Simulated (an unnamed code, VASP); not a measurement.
**Sc2C in two plane-wave programs**

Wanted: the spread between two codes on one cell, functional and k mesh. The cell is taken from a series of runs on this material, whose earlier steps may have relaxed, scaled, displaced or heated it; both programs get it as it stands.

Program: the unnamed code. Level of theory: plane waves, with VASP 6.6.1 beside it; PBEsol. Results are calculated unless marked as measured.

## 1. The starting structure

The cell holds 3 atoms: 1 C and 2 Sc. Its edges and angles: a = 3.277 Å, b = 3.277 Å, c = 28.600 Å, α = 90.0°, β = 90.0°, γ = 120.0°. It derives from Sc2C. Vacuum lies along c.

## 2. The unnamed code: zone-centre phonons, PBEsol

The unnamed code runs on its PAW soft_1 files.

Second derivatives magnify differences that forces hide, and they need a tight electronic threshold.

input.yaml reads:

```yaml
crystal:
  lattice:
    - [3.2768839963, 0.0, 0.0]
    - [-1.6384419982, 2.8378647861, 0.0]
    - [0.0, 0.0, 28.6]
  atoms:
    - { symbol: C, position: [0.0, 0.0, 0.3496503497] }
    - { symbol: Sc, position: [0.3333333333, 0.6666666667, 0.3918216957] }
    - { symbol: Sc, position: [0.6666666667, 0.3333333333, 0.3074790037] }
  periodic: [true, true, false]
kpoints:
  mp_grid: { grid: [18, 18, 1] }
hamiltonian:
  xc: pbesol
  pseudopotentials: { kind: paw, paw: { folder: soft_1 }, xc_functional: pbe }
scf:
  occupations: { method: methfessel_paxton, width: 0.2 }
output:
  eigenvalues: true
phonons:
  method: dfpt
  qmesh: [6, 6, 1]
  temperatures: { t_max: 1000, t_step: 50 }
  qpath:
    path:
      - [0.0, 0.0, 0.0]
      - [0.5, 0.0, 0.0]
      - [0.33333333, 0.33333333, 0.0]
      - [0.0, 0.0, 0.0]
    npoints: 10
```

Started as:

```
$ dft run input.yaml --threads 8 --pin off --max-ram 16384MiB --backend cpu --events-out ev --progress --plain --runs-dir out
```

Numbers of over 12 decimals in the logs are rounded to 6 here.

Log:

```text
Warning: crystal.symmetry: narrowed to the stabiliser of the run's FFT grids — unitary ops 12 → 6. A phonons.method: dfpt run fills in the rows of the dynamical matrix that it does not solve by its symmetry operations, which is exact only for operations that map its FFT grids onto themselves: filled in by any other, the frequencies could depend on the order in which like atoms are typed, or, by more than the grids' own error, on where the crystal sits among the grids' points. Excluded: 6 operations. The run can therefore solve more perturbations, solve them on more k-points, or both, and cost more. [rest of the remark cut]
Engine: dft, aarch64-unknown-linux-gnu
Pseudopotentials: kind: paw
Pseudopotential: C, paw, valence charge 4, recommended cutoff 420 eV (normal), soft_1/C.paw
Pseudopotential: Sc, paw, valence charge 11, recommended cutoff 420 eV (normal), soft_1/Sc.paw
Functional definition: PBEsol
  exchange = pbesol_x
  correlation = pbesol_c
Crystal: 3 atoms, lattice volume = 265.962 Å³
Basis set: ecut = 420 eV, 5303 PW (Γ), exchange–correlation on 48×48×384 points (8 copies of the dense FFT grid, shifted against one another)
Bands: 17, of which v1, the nominal top of the filled ones, is band 13 counted from 1 (12 counted from 0)
Symmetry: 12 space group operations
k-points: 37 of 324 (irreducible under 6 space group operations, time reversal used)
Non-local potential: C, projectors of the file, l = 0: 2, l = 1: 2, l = 2: 1
Non-local potential: Sc, projectors of the file, l = 0: 3, l = 1: 2, l = 2: 3, l = 3: 1
PAW form: soft (Blöchl's): semilocal exchange-correlation on the pseudo side does not see the compensation charge
PAW frozen core: C, regenerated for the run's functional, and the local potential with it (the file was generated under x = pbe(κ = 0.804, μ = 0.219515), c = pbe(β = 0.066725))
PAW frozen core: Sc, regenerated for the run's functional, and the local potential with it (the file was generated under x = pbe(κ = 0.804, μ = 0.219515), c = pbe(β = 0.066725))
PAW one-centre angular grid: C, 110 points (default); XC on 64 Gauss nodes
PAW one-centre angular grid: Sc, 590 points (default); XC on 64 Gauss nodes
Initial density: superposition of atomic densities (neutral atoms: chi_scale 0, normalization atom)
Initial wavefunctions: pseudopotential atomic-orbital guess
Functional: x = pbesol(κ = 0.804, μ = 0.123457), c = pbesol(β = 0.046)
SCF iter   1: F=—  HF=-4476.576836 eV  |F-HF|=—  |Δ(HF+E_count)|=         —  Δρ=5.65e-2  dr2=3.06e1  ethr=3.10e-3  ⟨swp⟩=10.1  Hψ=10241  notcnv=0
automatic band count: the SCF goes on with 21 bands, as 17 were too few: they end inside the smearing window of the response
preconditioner: auto → LDOS  [metal: Δε(μ)=0.125 eV  Ē_g=7.050 eV  σ=0.200 eV  W_gap=0.48  n_scr=16 (ndim 8)  ℏωp=6.4 eV  f_vac=0.722  D(μ)=1.10/eV (n_scr^D=6)  β→1.0]
SCF iter   2: F=—  HF=-4478.862887 eV  |F-HF|=—  |Δ(HF+E_count)|=    2.29e0  S|Δr|=    0.00e0  Δρ=8.88e-2  dr2=7.30e1  ethr=3.10e-3  ⟨swp⟩=5.6  Hψ=2628  notcnv=0  defer=45  recentre
SCF iter   3: F=—  HF=-4470.265310 eV  |F-HF|=—  |Δ(HF+E_count)|=    8.60e0  S|Δr|=    0.00e0  Δρ=1.38e-2  dr2=3.88e0  ethr=3.10e-3  ⟨swp⟩=5.1  Hψ=2708  notcnv=0  defer=53
SCF iter   4: F=—  HF=-4469.808852 eV  |F-HF|=—  |Δ(HF+E_count)|=   4.56e-1  S|Δr|=    0.00e0  Δρ=8.91e-3  dr2=1.22e0  ethr=3.10e-3  ⟨swp⟩=2.0  Hψ=1323  notcnv=0  defer=53
SCF iter   5: F=—  HF=-4469.622878 eV  |F-HF|=—  |Δ(HF+E_count)|=   1.86e-1  S|Δr|=    0.00e0  Δρ=1.82e-3  dr2=3.13e-2  ethr=3.10e-3  ⟨swp⟩=2.4  Hψ=1408  notcnv=0  defer=53
SCF iter   6: F=—  HF=-4469.620494 eV  |F-HF|=—  |Δ(HF+E_count)|=   2.38e-3  S|Δr|=    0.00e0  Δρ=6.11e-4  dr2=2.25e-3  ethr=1.20e-4  ⟨swp⟩=3.0  Hψ=1137  notcnv=0  defer=53
SCF iter   7: F=—  HF=-4469.621093 eV  |F-HF|=—  |Δ(HF+E_count)|=   5.99e-4  S|Δr|=    0.00e0  Δρ=5.05e-4  dr2=4.28e-3  ethr=8.66e-6  ⟨swp⟩=3.5  Hψ=1387  notcnv=0  defer=53
SCF iter   8: F=—  HF=-4469.620456 eV  |F-HF|=—  |Δ(HF+E_count)|=   6.36e-4  S|Δr|=    0.00e0  Δρ=8.18e-5  dr2=3.41e-5  ethr=8.66e-6  ⟨swp⟩=2.2  Hψ=1024  notcnv=0  defer=53
SCF iter   9: F=—  HF=-4469.620456 eV  |F-HF|=—  |Δ(HF+E_count)|=   5.65e-7  S|Δr|=    0.00e0  Δρ=3.38e-5  dr2=2.51e-5  ethr=1.31e-7  ⟨swp⟩=3.8  Hψ=1516  notcnv=0  defer=53
SCF iter  10: F=—  HF=-4469.620451 eV  |F-HF|=—  |Δ(HF+E_count)|=   4.61e-6  S|Δr|=    0.00e0  Δρ=1.85e-5  dr2=6.56e-6  ethr=9.67e-8  ⟨swp⟩=1.4  Hψ=760  notcnv=0  defer=53
SCF iter  11: F=—  HF=-4469.620452 eV  |F-HF|=—  |Δ(HF+E_count)|=   1.18e-6  S|Δr|=    0.00e0  Δρ=3.94e-6  dr2=1.71e-7  ethr=2.52e-8  ⟨swp⟩=2.3  Hψ=928  notcnv=0  defer=53
SCF iter  12: F=—  HF=-4469.620453 eV  |F-HF|=—  |Δ(HF+E_count)|=   1.39e-7  S|Δr|=    0.00e0  Δρ=2.61e-6  dr2=4.53e-8  ethr=6.59e-10  ⟨swp⟩=3.4  Hψ=1427  notcnv=0  defer=53
SCF iter  13: F=—  HF=-4469.620453 eV  |F-HF|=—  |Δ(HF+E_count)|=   4.08e-9  S|Δr|=    0.00e0  Δρ=3.82e-7  dr2=8.81e-10  ethr=1.74e-10  ⟨swp⟩=2.4  Hψ=993  notcnv=0  defer=53
SCF iter  14: F=—  HF=-4469.620453 eV  |F-HF|=—  |Δ(HF+E_count)|=   1.16e-9  S|Δr|=    0.00e0  Δρ=1.56e-7  dr2=8.84e-11  ethr=3.39e-12  ⟨swp⟩=3.2  Hψ=1390  notcnv=0  defer=53
[...]
NSCF: frozen V_eff on 37 k-points
WARN: eigensolver did not converge in 7 slots of this pass, the one above among them; of largest residual over every band (k=32): 1 band(s) unlocked (lowest unlocked band 20, counted from 0; max residual 5.67e-4 eV among the unlocked bands, 5.67e-4 eV over every band); of lowest unlocked band (k=27): band 20
NSCF: frozen V_eff on 91 k-points
DFPT response loops at q = (0, 0, 0) (fractional): preconditioner auto → none (partly filled bands, converged f_vac=0.720); β = 0.50; Broyden in place of MSR1
NSCF: frozen V_eff on 342 k-points
DFPT response loops at q = (0, 0.166667, 0) (fractional): mixed as the last ones told, above
NSCF: frozen V_eff on 342 k-points
DFPT response loops at q = (0, 0.333333, 0) (fractional): mixed as the last ones told, above
NSCF: frozen V_eff on 182 k-points
DFPT response loops at q = (0, -0.5, 0) (fractional): mixed as the last ones told, above
NSCF: frozen V_eff on 648 k-points
DFPT response loops at q = (0.166667, 0.166667, 0) (fractional): mixed as the last ones told, above
NSCF: frozen V_eff on 648 k-points
DFPT response loops at q = (0.166667, 0.333333, 0) (fractional): mixed as the last ones told, above
NSCF: frozen V_eff on 342 k-points
DFPT response loops at q = (0.333333, 0.333333, 0) (fractional): mixed as the last ones told, above
SCF converged after 16 iterations
Stability not checked: this state was not tested for a lower state beside it, because cold or Methfessel-Paxton smearing, or corrected tetrahedra, fill the levels in a way that the test cannot read (fill_not_monotonic; see scf.lower_state_search)
Free energy (F): -4469.620453 eV
Harris-Foulkes:  -4469.620453 eV  (|F-HF|=2.82e-11)
Internal energy: -4469.625728 eV  (E = F + TS)
E sigma→0 (E₀):  -4469.621771 eV
Entropy (-TS):   0.005276 eV (1.759 meV/atom)
Fermi energy:    -4.152705 eV
--- Per-component energies (eV) ---
  E_band       = -670.835275
  E_kinetic    = 502.292891
  E_local      = -39556.682378  (includes V_loc(G=0)·N_el)
  E_nonlocal   = 310.264838
  E_hartree    = 19346.626303
  E_xc         = -216.890326
  E_vxc        = -267.993317  (∫ρ·V_xc dr)
  E_paw        = -2029.434573  (= ΣΔE_a)
  E_vpaw       = -351.970004  (= ΣTr[D̂ρ^β])
  E_aug_tail   = 0.000098  (compensation charges beyond the density's cutoff)
  E_ewald      = 17173.918266
  E_core_change = 0.279151  (= ΣΔE_core)
  E_smearing   = 0.005276  (= −TS)
  E_closure    = 0.000000  (closes the sum)
  Σ components = -4469.620453   (vs F -4469.620453, Δ=0.00e0)
--- Band table (eV; the first three rows and the last of 37) ---
  k-point 0: bands = [... 9 lower, -8.5848, -5.8250, -5.8250, -5.2160, -4.4954, -2.7832, -2.5263, -2.5263, ... 4 higher]
  k-point 1: bands = [... 9 lower, -8.5218, -5.9887, -5.8162, -5.0891, -4.4777, -2.7671, -2.6168, -2.4848, ... 4 higher]
  k-point 2: bands = [... 9 lower, -8.3387, -6.3095, -5.7940, -4.8722, -4.4203, -2.8992, -2.6902, -2.3665, ... 4 higher]
  k-point 36: bands = [... 9 lower, -7.0782, -7.0782, -6.2345, -3.6143, -3.6143, -3.5374, -2.3188, -1.2663, ... 4 higher]
  ° read free of the cell's end (the report's vacuum.weakly_bound_levels)
--- Phonons (Γ-DFPT): 6 representative perturbations + reference (Σ response iterations 26) ---
  ASR residual: 1.372e-5 → 0.000e0 eV/Å²; symmetrization residual: 1.821e-6 eV/Å²
  The last average, over the group as it would stand without the narrowing to the FFT grids, took up to 8.062e-7 eV/Å² of the zone centre's force constants
  ASR residual per site (eV/Å²): 6.38e-6 1.08e-5 1.37e-5
  Γ frequencies (cm⁻¹): 0.00 0.00 0.00 215.99 215.99 296.17 297.52 494.70 494.70
--- Phonons (arbitrary-q DFPT): 7 irreducible q on the 6×6×1 mesh ---
  q = [0.0000, 0.0000, 0.0000] (star 1, of the zone-centre solve; hermiticity 3.82e-7, symmetrization 5.77e-11, taken by the last average 8.45e-8): -0.00 -0.00 0.00 215.99 215.99 296.17 297.52 494.70 494.70
  q = [0.0000, 0.1667, 0.0000] (star 6, 9 solved perturbations on 171 of 324 k-point pairs; hermiticity 2.50e-7, symmetrization 2.96e-10, taken by the last average 1.93e-7): 41.31 89.90 128.56 218.11 221.54 294.00 378.90 488.98 496.27
  q = [0.0000, 0.3333, 0.0000] (star 6, 9 solved perturbations on 171 of 324 k-point pairs; hermiticity 3.54e-7, symmetrization 2.95e-10, taken by the last average 1.43e-7): 121.91 159.20 179.53 215.54 234.48 298.24 427.07 486.45 537.13
  q = [0.0000, -0.5000, 0.0000] (star 3, 9 solved perturbations on 91 of 324 k-point pairs; hermiticity 1.60e-7, symmetrization 3.52e-10, taken by the last average 1.07e-7): 156.80 197.50 202.31 211.28 258.81 278.27 423.77 489.85 571.84
  q = [0.1667, 0.1667, 0.0000] (star 6, 6 solved perturbations in 1485 linear systems a pass and spin channel, the states on 324 of 324 k-point pairs; hermiticity 4.29e-7, symmetrization 1.28e-10, taken by the last average 1.48e-7): 98.39 152.85 173.24 221.20 230.53 296.64 414.15 491.40 516.96
  q = [0.1667, 0.3333, 0.0000] (star 12, 9 solved perturbations on 324 of 324 k-point pairs: no pair is spared here; hermiticity 4.39e-7, symmetrization 0.00e0, taken by the last average 1.15e-7): 159.24 196.97 203.69 222.11 242.21 286.84 425.84 499.50 550.39
  q = [0.3333, 0.3333, 0.0000] (star 2, 6 solved perturbations in 705 linear systems a pass and spin channel, the states on 171 of 324 k-point pairs; hermiticity 1.98e-7, symmetrization 4.61e-8, taken by the last average 1.43e-7): 190.67 213.51 213.51 237.62 237.62 282.30 415.43 529.56 529.56
  sum rule: each row above includes the acoustic sum rule's correction from the zone centre's row sums; it moved no ω² by more than (0.38 cm⁻¹)²
  mesh force constants: q→R imaginary residual 1.47e-18; ASR residual 1.372e-5 → 0.000e0 eV/Å²; symmetrization residual 8.882e-15 eV/Å²
  interpolated dispersion: 31 rows × 9 modes
  density of states and harmonic sums: on the 24×24×1 q-mesh, interpolated from the force constants of a 6×6×1 supercell (no non-analytic term)
  largest difference from the sums on the solved wave vectors: F 2.48e-2 eV, S 3.16e-5 and C_V 6.73e-6 eV/K
  zero-point energy: 0.164030 eV/cell   skipped modes (ω ≤ 0): 3   left out of the sums: 5.79e-4 of the cell's modes: C_V's classical limit lies that fraction below 3 k_B per atom; for a crystal, a wire or a layer, F and S can be off by more, and a phonons.interpolated_qmesh denser along its periods is the remedy for the sampling
```

Elapsed: 10 min, on 8 threads of Arm Neoverse V2, shared host; peak memory 3.8 GiB.

(Continued in part 2 of 2.)

[Lines on the potential files, build, host, timing and source positions are cut from VASP's logs without a mark.]

[Logs are printed without paths, hosts, clocks, repeated set-up lines and the standing remarks that a program may print on its own settings, such as how far it seeks lower states.]

[Hosts, paths, dates, database ids (printed as entryN), source tags and the programs' standing remarks are cut or masked in the printed files.]

[VASP runs that did not converge can be left out without a line of their own.]
